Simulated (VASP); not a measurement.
A convergence study with VASP on LiI (space group no. 225 when undisturbed): a few settings are varied, all else stays as given below, so the limit is that of these other settings. One atom is moved off its site, so that forces are finite.

```
LiI
1.0
    0.00000     3.02505     3.02505
    3.02505     0.00000     3.02505
    3.02505     3.02505     0.00000
Li I
1 1
Direct
  0.00826   0.00826   0.99174
  0.50000   0.50000   0.50000
```

Level of theory: PBE GGA, VASP's PBE PAW potentials (set 64) (plane waves; VASP 6.6.1). The last row used: 400 eV cut-off, 7×7×7 Γ-centred mesh, Fermi-Dirac smearing of 0.050 eV, potentials Li_sv I.

Unless said otherwise, spin-orbit coupling is left out, though it shifts the bands of the heavy elements here. Gaps are read on the run's mesh, which can miss a band edge.

```csv
setting,E (eV/atom),pressure (GPa),largest force (eV/Å),gap on the mesh (eV),irreducible k-points
EDIFF = 1E-01,-2.9326,0.52,0.015,4.309,40
EDIFF = 1E-02,-2.9389,-0.82,0.014,4.308,40
EDIFF = 1E-03,-2.9389,-0.70,0.014,4.308,40
EDIFF = 1E-04,-2.9389,-0.73,0.018,4.307,40
EDIFF = 1E-05,-2.9389,-0.85,0.018,4.306,40
EDIFF = 1E-06,-2.9389,-0.84,0.018,4.310,40
EDIFF = 1E-07,-2.9389,-0.84,0.018,4.310,40
EDIFF = 1E-08,-2.9389,-0.84,0.018,4.310,40
EDIFF = 1E-10,-2.9389,-0.84,0.018,4.310,40
EDIFF = 1E-12,-2.9389,-0.84,0.018,4.310,40
```

Left out are rungs that failed or repeat a setting and relaxations that didn't move; long series are thinned to 24 rows.

The structure is a typed LiI crystal (space group no. 225). The cell was not relaxed at this level, it is distorted from the ideal structure.
